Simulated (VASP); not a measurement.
Calculation: PBE GGA, VASP's PBE PAW potentials (set 64) (plane waves; VASP 6.6.1).

VASP ran on this input.

### POSCAR
```
AgI(110) slab
1
    6.6257590980     0.0000000000     0.0000000000
    0.0000000000     4.6851191095    -0.0000000000
   -0.0000000000    -0.0000000000    24.6604515221
Ag I
4 4
Direct
  0.0000000000   0.0000000000   0.6424890000
  0.5000000000   0.5000000000   0.5474960000
  0.0000000000   0.0000000000   0.4525040000
  0.5000000000   0.5000000000   0.3575110000
  0.2500000000   0.0000000000   0.5474960000
  0.7500000000   0.5000000000   0.6424890000
  0.2500000000   0.0000000000   0.3575110000
  0.7500000000   0.5000000000   0.4525040000
```

INCAR:
```
SIGMA=0.05
LMAXMIX=4   ! l cut-off of mixed one-centre charges
EDIFFG=-0.03
NELM=100   ! most electronic steps
NSW=50   ! most ionic steps
NELMIN=4
LASPH=T
PREC=Normal
DIPOL=0.5 0.5 0.5
GGA=PE
LDIPOL=T
LCHARG=F
ALGO=Normal   ! blocked Davidson
ISIF=2   ! forces and stress, cell fixed
ISMEAR=0   ! Gaussian
IBRION=2   ! conjugate gradients
IDIPOL=3
LREAL=F
ENCUT=400   ! plane-wave cut-off (eV)
SYSTEM=AgI(110) slab
EDIFF=1E-5   ! SCF stop (eV)
LWAVE=T
```

### KPOINTS
```
K-points
0
gamma
 3 4 1
0 0 0
```

POTCAR, in this order: Ag I (PBE.64 set). Program: vasp_std.

Unless said otherwise, spin-orbit coupling is left out, though it shifts the bands of the heavy elements here.

Q: Estimate the energy per atom (σ→0), band gap (on the k-mesh).

A: 
```yaml
energy per atom (σ→0): -2.359 eV/atom
band gap (on the k-mesh): 1.83 eV
```

OSZICAR:
```
...
  15 F= -.18872281E+02 E0= -.18872281E+02  d E =-.135229E-02
       N       E                     dE             d eps       ncg     rms          rms(c)
DAV:   1    -0.188664901078E+02    0.57939E-02   -0.56276E+00   516   0.986E+00    0.590E-01
DAV:   2    -0.188731912245E+02   -0.67011E-02   -0.69004E-02   528   0.140E+00    0.200E-01
DAV:   3    -0.188732391976E+02   -0.47973E-04   -0.99949E-04   602   0.168E-01    0.143E-01
DAV:   4    -0.188732196999E+02    0.19498E-04   -0.13150E-04   557   0.550E-02    0.644E-02
DAV:   5    -0.188732286776E+02   -0.89777E-05   -0.30295E-05   500   0.247E-02
  16 F= -.18873229E+02 E0= -.18873229E+02  d E =-.229983E-02
```

The cell is a thin slab with vacuum, built from AgI (zinc blende, whereas wurtzite is the usual form): (110) face.
